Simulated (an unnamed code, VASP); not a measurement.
## SiC in two plane-wave programs

Aim: how closely do two programs agree when they are given the same cell, functional and k mesh? The cell is generated by rule, not measured, and may not be a known phase. The cell is taken from a series of runs on this material, whose earlier steps may have relaxed, scaled, displaced or heated it; both programs get it as it stands.

Calculated with the unnamed code; plane waves, with VASP 6.6.1 beside it; LDA.

The structure was built from a prototype and need not be the compound's stable phase.

## (1) The structure

Symmetry: Pmma, No. 51, orthorhombic system. The conventional cell has a = 2.541 Å, b = 3.313 Å, c = 4.961 Å, α = 90.00°, β = 90.00°, γ = 90.00°. C has 2 C at 1.52 Å and 2 Si at 1.95 Å nearest. Nearest to Si lie 2 C at 1.95 Å and 4 Si at 2.42 to 2.54 Å. Farther neighbours are not listed.

Coordinates:

```cif
data_structure
_symmetry_space_group_name_H-M 'Pmma'
_symmetry_Int_Tables_number 51
_cell_length_a 2.5414
_cell_length_b 3.3134
_cell_length_c 4.9610
_cell_angle_alpha 90.000
_cell_angle_beta 90.000
_cell_angle_gamma 90.000
_cell_volume 41.77
loop_
_atom_site_label
_atom_site_type_symbol
_atom_site_symmetry_multiplicity
_atom_site_Wyckoff_symbol
_atom_site_fract_x
_atom_site_fract_y
_atom_site_fract_z
_atom_site_occupancy
C1 C 2 e 0.25000 0.00000 0.41535 1
Si1 Si 2 f 0.75000 0.50000 0.79197 1
```

## (2) VASP: zone-centre phonons, LDA

Second derivatives magnify differences that forces hide, and they need a tight electronic threshold.

Lines of VASP's logs that name or quote its potential files are left out.

Input file INCAR:

```
SYSTEM = SiC
PREC = Accurate
ENCUT = 600
EDIFF = 1E-08
NELM = 120
ISMEAR = 0
SIGMA = 0.02
LREAL = .FALSE.
ALGO = Normal
GGA = CA
NBANDS = 24
LORBIT = 11
LWAVE = .FALSE.
LCHARG = .FALSE.
ISIF = 2
IBRION = 8
LASPH = .TRUE.
GGA_COMPAT = .FALSE.
KPAR = 2
```

Input file POSCAR:

```
SiC
1.0
    4.1399454039     -0.5458535392      0.0000000000
   -0.5458535392      4.1399454039      0.0000000000
    0.0000000000      0.0000000000      4.9609981914
C Si
4 4
Direct
    0.0000000000      0.0000000000      0.0403486583
    0.5000000000      0.5000000000      0.0403486583
    0.2500000000      0.2500000000      0.2096513417
    0.7500000000      0.7500000000      0.2096513417
    0.5000000000      0.0000000000      0.4169685101
    0.0000000000      0.5000000000      0.4169685101
    0.7500000000      0.2500000000      0.8330314899
    0.2500000000      0.7500000000      0.8330314899
```

Input file KPOINTS:

```
Automatic mesh
0
Gamma
6 6 6
0 0 0
```

Potentials, in the order of the species: C and Si (LDA family, release 64).

Launch:

```
$ mpirun -np 2 vasp_std
```

Numbers of over 12 decimals in the logs are rounded to 6 here.

The program printed:

```text
[banner, memory and clock lines left out]
running    2 mpi-ranks, on    1 nodes
 distrk:  each k-point on    1 cores,    2 groups
 distr:  one band on    1 cores,    1 groups

 POSCAR found type information on POSCAR C Si
 POSCAR found :  2 types and       8 ions
 LDA part: xc-table for (Slater(with rela. corr.)+CA(PZ))
 , standard interpolation
 POSCAR, INCAR and KPOINTS ok, starting setup
 FFT: planning ... GRIDC
 FFT: planning ... GRID_SOFT
 FFT: planning ... GRID
 WAVECAR not read
 entering main loop
       N       E                     dE             d eps       ncg     rms          rms(c)
DAV:   1     0.858039679983E+02    0.85804E+02   -0.15459E+04  2496   0.133E+03
DAV:   2    -0.562617523223E+02   -0.14207E+03   -0.13141E+03  3240   0.213E+02
DAV:   3    -0.644513808888E+02   -0.81896E+01   -0.80478E+01  3328   0.490E+01
DAV:   4    -0.645964035724E+02   -0.14502E+00   -0.14472E+00  3136   0.729E+00
DAV:   5    -0.646003760687E+02   -0.39725E-02   -0.39707E-02  3488   0.107E+00    0.134E+01
DAV:   6    -0.605577316935E+02    0.40426E+01   -0.10497E+01  2976   0.184E+01    0.722E+00
DAV:   7    -0.605181811756E+02    0.39551E-01   -0.23575E+00  3080   0.804E+00    0.328E+00
DAV:   8    -0.604618820869E+02    0.56299E-01   -0.87129E-02  3048   0.169E+00    0.118E+00
DAV:   9    -0.604530179593E+02    0.88641E-02   -0.16585E-02  3120   0.753E-01    0.159E-01
DAV:  10    -0.604530131934E+02    0.47659E-05   -0.69843E-04  3120   0.154E-01    0.812E-02
DAV:  11    -0.604530085174E+02    0.46760E-05   -0.71285E-05  3136   0.454E-02    0.238E-02
DAV:  12    -0.604530076660E+02    0.85132E-06   -0.74944E-06  3136   0.161E-02    0.902E-03
DAV:  13    -0.604530074353E+02    0.23070E-06   -0.56700E-07  3232   0.508E-03    0.172E-03
DAV:  14    -0.604530074291E+02    0.62673E-08   -0.25544E-07  3216   0.255E-03    0.548E-04
DAV:  15    -0.604530074256E+02    0.35188E-08   -0.10251E-08  2176   0.615E-04
   1 F= -.60453007E+02 E0= -.60452853E+02  d E =-.307979E-03
 Linear response reoptimize wavefunctions to high precision
DAV:   1    -0.604530074249E+02    0.64028E-09   -0.37036E-09  2216   0.334E-04
DAV:   2    -0.604530074249E+02   -0.12733E-10   -0.43991E-10  2008   0.130E-04
 Linear response DOF=           4
 Linear response progress:
  Degree of freedom:   1/  4
       N       E                     dE             d eps       ncg     rms          rms(c)
RMM:   1    -0.131323602655E+00   -0.13132E+00    0.12959E-01 13877   0.203E+00
RMM:   2    -0.123603201556E+00    0.77204E-02   -0.88491E-03  8532   0.553E-01    0.204E-01
RMM:   3    -0.123585171417E+00    0.18030E-04   -0.23291E-03  8847   0.197E-01    0.103E-01
RMM:   4    -0.124036393460E+00   -0.45122E-03   -0.41156E-04  8931   0.859E-02    0.389E-02
RMM:   5    -0.124258690857E+00   -0.22230E-03   -0.41120E-05  9086   0.274E-02    0.106E-02
RMM:   6    -0.124264688348E+00   -0.59975E-05   -0.47068E-06  9160   0.677E-03    0.181E-03
RMM:   7    -0.124259449682E+00    0.52387E-05    0.25904E-07  9312   0.174E-03    0.564E-04
RMM:   8    -0.124259041663E+00    0.40802E-06   -0.41433E-07  9501   0.597E-04    0.129E-04
RMM:   9    -0.124258665249E+00    0.37641E-06   -0.35354E-07  9761   0.179E-04    0.381E-05
RMM:  10    -0.124258779016E+00   -0.11377E-06   -0.58195E-07  9886   0.104E-04    0.138E-05
RMM:  11    -0.124258742449E+00    0.36567E-07   -0.25085E-07 10125   0.777E-05    0.254E-06
RMM:  12    -0.124258747441E+00   -0.49926E-08   -0.19102E-07 10309   0.706E-05    0.714E-07
RMM:  13    -0.124258743693E+00    0.37487E-08   -0.23490E-07  9354   0.685E-05    0.247E-07
RMM:  14    -0.124258745327E+00   -0.16338E-08   -0.17122E-07  7651   0.678E-05    0.523E-08
 first order change of Fermi-energy   0.30767E-04
 force on displaced ion       1 direction 1 : -24.095  -8.349  -0.001
 Linear response progress:
  Degree of freedom:   2/  4
       N       E                     dE             d eps       ncg     rms          rms(c)
RMM:   1    -0.131408667854E+00   -0.13141E+00    0.82545E-02  5740   0.194E+00
RMM:   2    -0.123332564003E+00    0.80761E-02   -0.69581E-03  3972   0.461E-01    0.184E-01
RMM:   3    -0.123375220411E+00   -0.42656E-04   -0.13522E-03  4126   0.161E-01    0.971E-02
RMM:   4    -0.123760297163E+00   -0.38508E-03   -0.24572E-04  4021   0.742E-02    0.364E-02
RMM:   5    -0.123961548822E+00   -0.20125E-03   -0.32568E-05  4186   0.267E-02    0.934E-03
RMM:   6    -0.123942051578E+00    0.19497E-04   -0.21383E-06  4192   0.670E-03    0.151E-03
RMM:   7    -0.123939775478E+00    0.22761E-05    0.72681E-08  4368   0.115E-03    0.506E-04
RMM:   8    -0.123937666658E+00    0.21088E-05    0.15129E-08  4401   0.473E-04    0.104E-04
RMM:   9    -0.123937789706E+00   -0.12305E-06    0.28383E-07  4533   0.135E-04    0.410E-05
RMM:  10    -0.123937848608E+00   -0.58902E-07    0.66557E-09  4581   0.859E-05    0.806E-06
RMM:  11    -0.123937858622E+00   -0.10014E-07    0.59962E-08  4677   0.704E-05    0.186E-06
RMM:  12    -0.123937860558E+00   -0.19360E-08   -0.43840E-09  4623   0.663E-05    0.748E-07
 first order change of Fermi-energy  -0.29723E+00
 force on displaced ion       1 direction 3 :  -0.000   0.000 -24.519
 Linear response progress:
  Degree of freedom:   3/  4
       N       E                     dE             d eps       ncg     rms          rms(c)
RMM:   1    -0.261933476044E-01   -0.26193E-01    0.12855E-02 15255   0.956E-01
RMM:   2    -0.215745349768E-01    0.46188E-02   -0.24540E-03  8509   0.294E-01    0.129E-01
RMM:   3    -0.214422514295E-01    0.13228E-03   -0.57295E-04  8708   0.979E-02    0.618E-02
RMM:   4    -0.215066284455E-01   -0.64377E-04   -0.50683E-05  9067   0.335E-02    0.259E-02
RMM:   5    -0.215403785531E-01   -0.33750E-04    0.17074E-06  9075   0.110E-02    0.599E-03
RMM:   6    -0.215463545632E-01   -0.59760E-05    0.11736E-06  9212   0.287E-03    0.155E-03
RMM:   7    -0.215440142989E-01    0.23403E-05    0.24720E-07  9341   0.114E-03    0.435E-04
RMM:   8    -0.215450691805E-01   -0.10549E-05   -0.27352E-07  9443   0.305E-04    0.107E-04
RMM:   9    -0.215448889082E-01    0.18027E-06   -0.25927E-07  9675   0.101E-04    0.187E-05
RMM:  10    -0.215448491096E-01    0.39799E-07   -0.40219E-08  9948   0.515E-05    0.911E-06
RMM:  11    -0.215448611486E-01   -0.12039E-07   -0.24729E-08  9963   0.377E-05    0.202E-06
RMM:  12    -0.215448574876E-01    0.36610E-08   -0.19472E-08  9950   0.318E-05    0.492E-07
 first order change of Fermi-energy  -0.10795E-04
 force on displaced ion       5 direction 1 : -12.542   3.081  -0.001
 Linear response progress:
  Degree of freedom:   4/  4
       N       E                     dE             d eps       ncg     rms          rms(c)
RMM:   1    -0.275667885377E-01   -0.27567E-01    0.12125E-02  6835   0.905E-01
RMM:   2    -0.236727140403E-01    0.38941E-02   -0.19351E-03  3914   0.257E-01    0.132E-01
RMM:   3    -0.235153111360E-01    0.15740E-03   -0.76221E-04  3978   0.105E-01    0.618E-02
RMM:   4    -0.235637005838E-01   -0.48389E-04   -0.48471E-05  4139   0.313E-02    0.297E-02
RMM:   5    -0.236097167167E-01   -0.46016E-04   -0.11032E-05  4116   0.144E-02    0.597E-03
RMM:   6    -0.236087611679E-01    0.95555E-06   -0.60977E-07  4229   0.393E-03    0.132E-03
RMM:   7    -0.236055343946E-01    0.32268E-05   -0.52481E-07  4315   0.102E-03    0.563E-04
RMM:   8    -0.236059996003E-01   -0.46521E-06   -0.20307E-07  4375   0.271E-04    0.116E-04
RMM:   9    -0.236059923935E-01    0.72069E-08   -0.61067E-08  4537   0.649E-05    0.366E-05
 first order change of Fermi-energy   0.15558E+00
 force on displaced ion       5 direction 3 :  -0.000  -0.000 -14.483
 Linear response finished
```

OUTCAR, selected parts (step 2):

```text
ion  position               nearest neighbor table
   1  0.000  0.000  0.040-   3 1.52   4 1.52   7 1.95   8 1.95
   2  0.500  0.500  0.040-   3 1.52   4 1.52   7 1.95   8 1.95
   3  0.250  0.250  0.210-   1 1.52   2 1.52   5 1.95   6 1.95
   4  0.750  0.750  0.210-   1 1.52   2 1.52   5 1.95   6 1.95
   5  0.500  0.000  0.417-   3 1.95   4 1.95   7 2.42   8 2.42   6 2.54   6 2.54
   6  0.000  0.500  0.417-   3 1.95   4 1.95   7 2.42   8 2.42   5 2.54   5 2.54
   7  0.750  0.250  0.833-   1 1.95   2 1.95   5 2.42   6 2.42   8 2.54   8 2.54
   8  0.250  0.750  0.833-   1 1.95   2 1.95   5 2.42   6 2.42   7 2.54   7 2.54

  LATTYP: Found a base centered orthorhombic cell.
 ALAT       =     5.0828134595
 B/A-ratio  =     1.3037504659
 C/A-ratio  =     0.9760338897

 Subroutine GETGRP returns: Found  8 space group operations
 (whereof  4 operations were pure point group operations)

The static configuration has the point symmetry C_2v.
 The point group associated with its full space group is D_2h.

 Found     52 irreducible k-points:

   k-points           NKPTS =     52   k-points in BZ     NKDIM =     52   number of bands    NBANDS=     24

   dimension x,y,z NGX =    36 NGY =   36 NGZ =   40
   dimension x,y,z NGXF=    72 NGYF=   72 NGZF=   80

   ENCUT  =  600.0 eV  44.10 Ry    6.64 a.u.   8.34  8.34  9.91*2*pi/ulx,y,z

   NELECT =      32.0000    total number of electrons

 k-points in reciprocal lattice and weights: Automatic mesh
   0.00000000  0.00000000  0.00000000       0.005
   0.16666667  0.00000000  0.00000000       0.019
   0.33333333  0.00000000  0.00000000       0.019
   0.50000000  0.00000000  0.00000000       0.009
   0.16666667  0.16666667  0.00000000       0.009
   0.33333333  0.16666667  0.00000000       0.019
   0.50000000  0.16666667  0.00000000       0.019
  -0.33333333  0.16666667  0.00000000       0.019
  -0.16666667  0.16666667  0.00000000       0.009
[...]
-0.33333333  0.33333333  0.50000000       0.009
   0.50000000  0.50000000  0.50000000       0.005

 average (electrostatic) potential at core
       1 -50.1091       2 -50.1091       3 -50.1091       4 -50.1091       5 -81.8344
       6 -81.8344       7 -81.8344       8 -81.8344

 Eigenvectors and eigenvalues of the dynamical matrix
 ----------------------------------------------------

   1 f  =   33.089001 THz   207.904327 2PiTHz 1103.730278 cm-1   136.845052 meV
             X         Y         Z           dx          dy          dz
      0.000000  0.000000  0.200170    -0.353510   -0.353510    0.000000
      1.797046  1.797046  0.200170    -0.353510   -0.353510   -0.000000
      0.898523  0.898523  1.040080     0.353510    0.353510    0.000000
      2.695569  2.695569  1.040080     0.353510    0.353510   -0.000000
      2.069973 -0.272927  2.068580    -0.005514   -0.005514   -0.000000
     -0.272927  2.069973  2.068580    -0.005514   -0.005514    0.000000
      2.968496  0.625596  4.132668     0.005514    0.005514    0.000000
      0.625596  2.968496  4.132668     0.005514    0.005514    0.000000

   2 f  =   30.476560 THz   191.489872 2PiTHz 1016.588603 cm-1   126.040866 meV
             X         Y         Z           dx          dy          dz
      0.000000  0.000000  0.200170    -0.000000   -0.000000    0.499941
      1.797046  1.797046  0.200170     0.000000   -0.000000    0.499941
      0.898523  0.898523  1.040080     0.000000   -0.000000   -0.499941
      2.695569  2.695569  1.040080     0.000000    0.000000   -0.499941
      2.069973 -0.272927  2.068580    -0.000000   -0.000000    0.007659
     -0.272927  2.069973  2.068580     0.000000    0.000000    0.007659
      2.968496  0.625596  4.132668    -0.000000    0.000000   -0.007659
      0.625596  2.968496  4.132668     0.000000    0.000000   -0.007659

   3 f  =   28.755190 THz   180.674190 2PiTHz  959.169909 cm-1   118.921859 meV
             X         Y         Z           dx          dy          dz
      0.000000  0.000000  0.200170    -0.278319   -0.278319   -0.249154
      1.797046  1.797046  0.200170     0.278319    0.278319    0.249154
      0.898523  0.898523  1.040080     0.348928    0.348928    0.198735
      2.695569  2.695569  1.040080    -0.348928   -0.348928   -0.198735
      2.069973 -0.272927  2.068580    -0.000737    0.000737   -0.000000
     -0.272927  2.069973  2.068580     0.000737   -0.000737    0.000000
      2.968496  0.625596  4.132668     0.000924   -0.000924   -0.000000
      0.625596  2.968496  4.132668    -0.000924    0.000924    0.000000

   4 f  =   28.755190 THz   180.674190 2PiTHz  959.169909 cm-1   118.921859 meV
             X         Y         Z           dx          dy          dz
      0.000000  0.000000  0.200170     0.348928    0.348928   -0.198735
      1.797046  1.797046  0.200170    -0.348928   -0.348928    0.198735
      0.898523  0.898523  1.040080     0.278319    0.278319   -0.249154
      2.695569  2.695569  1.040080    -0.278319   -0.278319    0.249154
      2.069973 -0.272927  2.068580     0.000924   -0.000924    0.000000
     -0.272927  2.069973  2.068580    -0.000924    0.000924    0.000000
      2.968496  0.625596  4.132668     0.000737   -0.000737    0.000000
      0.625596  2.968496  4.132668    -0.000737    0.000737   -0.000000

   5 f  =   22.455072 THz   141.089380 2PiTHz  749.020588 cm-1    92.866675 meV
             X         Y         Z           dx          dy          dz
      0.000000  0.000000  0.200170     0.326516   -0.326516    0.000000
      1.797046  1.797046  0.200170     0.326516   -0.326516    0.000000
      0.898523  0.898523  1.040080    -0.326516    0.326516   -0.000000
      2.695569  2.695569  1.040080    -0.326516    0.326516    0.000000
      2.069973 -0.272927  2.068580     0.135599   -0.135599    0.000000
     -0.272927  2.069973  2.068580     0.135599   -0.135599   -0.000000
      2.968496  0.625596  4.132668    -0.135599    0.135599   -0.000000
      0.625596  2.968496  4.132668    -0.135599    0.135599    0.000000

   6 f  =   19.634090 THz   123.364626 2PiTHz  654.922748 cm-1    81.200035 meV
             X         Y         Z           dx          dy          dz
      0.000000  0.000000  0.200170    -0.011339   -0.011339   -0.590265
      1.797046  1.797046  0.200170     0.011339    0.011339    0.590265
      0.898523  0.898523  1.040080    -0.211203   -0.211203   -0.031689
      2.695569  2.695569  1.040080     0.211203    0.211203    0.031689
      2.069973 -0.272927  2.068580     0.009371   -0.009371    0.000000
     -0.272927  2.069973  2.068580    -0.009371    0.009371    0.000000
      2.968496  0.625596  4.132668     0.174553   -0.174553    0.000000
      0.625596  2.968496  4.132668    -0.174553    0.174553   -0.000000

   7 f  =   19.634090 THz   123.364626 2PiTHz  654.922748 cm-1    81.200035 meV
             X         Y         Z           dx          dy          dz
      0.000000  0.000000  0.200170     0.211203    0.211203   -0.031689
      1.797046  1.797046  0.200170    -0.211203   -0.211203    0.031689
      0.898523  0.898523  1.040080    -0.011339   -0.011339    0.590265
      2.695569  2.695569  1.040080     0.011339    0.011339   -0.590265
      2.069973 -0.272927  2.068580    -0.174553    0.174553    0.000000
     -0.272927  2.069973  2.068580     0.174553   -0.174553   -0.000000
      2.968496  0.625596  4.132668     0.009371   -0.009371   -0.000000
      0.625596  2.968496  4.132668    -0.009371    0.009371   -0.000000

   8 f  =   18.417479 THz   115.720432 2PiTHz  614.340962 cm-1    76.168537 meV
             X         Y         Z           dx          dy          dz
      0.000000  0.000000  0.200170     0.295840   -0.295840    0.000000
      1.797046  1.797046  0.200170     0.295840   -0.295840   -0.000000
      0.898523  0.898523  1.040080     0.295840   -0.295840    0.000000
      2.695569  2.695569  1.040080     0.295840   -0.295840   -0.000000
      2.069973 -0.272927  2.068580    -0.193594    0.193594   -0.000000
     -0.272927  2.069973  2.068580    -0.193594    0.193594   -0.000000
      2.968496  0.625596  4.132668    -0.193594    0.193594   -0.000000
      0.625596  2.968496  4.132668    -0.193594    0.193594    0.000000

   9 f  =   17.657026 THz   110.942363 2PiTHz  588.974975 cm-1    73.023557 meV
             X         Y         Z           dx          dy          dz
      0.000000  0.000000  0.200170     0.489317   -0.489317    0.000000
      1.797046  1.797046  0.200170    -0.489317    0.489317    0.000000
      0.898523  0.898523  1.040080     0.047897   -0.047897    0.000000
      2.695569  2.695569  1.040080    -0.047897    0.047897   -0.000000
      2.069973 -0.272927  2.068580    -0.058764   -0.058764   -0.009534
     -0.272927  2.069973  2.068580     0.058764    0.058764    0.009534
      2.968496  0.625596  4.132668    -0.005752   -0.005752   -0.097395
      0.625596  2.968496  4.132668     0.005752    0.005752    0.097395

  10 f  =   17.657026 THz   110.942363 2PiTHz  588.974975 cm-1    73.023557 meV
             X         Y         Z           dx          dy          dz
      0.000000  0.000000  0.200170     0.047897   -0.047897    0.000000
      1.797046  1.797046  0.200170    -0.047897    0.047897   -0.000000
      0.898523  0.898523  1.040080    -0.489317    0.489317   -0.000000
      2.695569  2.695569  1.040080     0.489317   -0.489317    0.000000
      2.069973 -0.272927  2.068580    -0.005752   -0.005752    0.097395
     -0.272927  2.069973  2.068580     0.005752    0.005752   -0.097395
      2.968496  0.625596  4.132668     0.058764    0.058764   -0.009534
      0.625596  2.968496  4.132668    -0.058764   -0.058764    0.009534

  11 f  =   15.455197 THz    97.107868 2PiTHz  515.529888 cm-1    63.917531 meV
             X         Y         Z           dx          dy          dz
      0.000000  0.000000  0.200170    -0.000000    0.000000    0.418483
      1.797046  1.797046  0.200170     0.000000   -0.000000    0.418483
      0.898523  0.898523  1.040080    -0.000000   -0.000000    0.418483
      2.695569  2.695569  1.040080    -0.000000   -0.000000    0.418483
    [... 145 further lines ...]
      2.968496  0.625596  4.132668     0.295840   -0.295840    0.000000
      0.625596  2.968496  4.132668     0.295840   -0.295840    0.000000

 ELASTIC MODULI CONTR FROM IONIC RELAXATION (kBar)
 Direction    XX          YY          ZZ          XY          YZ          ZX
 --------------------------------------------------------------------------------
 XX         -58.4214    -58.4214     -9.7484    145.1259     -0.0000      0.0000
 YY         -58.4214    -58.4214     -9.7484    145.1259     -0.0000      0.0000
 ZZ          -9.7484     -9.7484   -758.4861    133.3130      0.0000     -0.0000
 XY         145.1259    145.1259    133.3130   -376.2359      0.0000     -0.0000
 YZ          -0.0000     -0.0000      0.0000      0.0000   -943.3229    411.6732
 ZX           0.0000      0.0000     -0.0000     -0.0000    411.6732   -935.7904
 --------------------------------------------------------------------------------
```

(Part 1 of 2 ends here.)

[Lines on the potential files, build, host, timing and source positions are cut from VASP's logs without a mark.]

[Logs are printed without paths, hosts, clocks, repeated set-up lines and the standing remarks that a program may print on its own settings, such as how far it seeks lower states.]

[Hosts, paths, dates, database ids (printed as entryN), source tags and the programs' standing remarks are cut or masked in the printed files.]

[VASP runs that did not converge can be left out without a line of their own.]
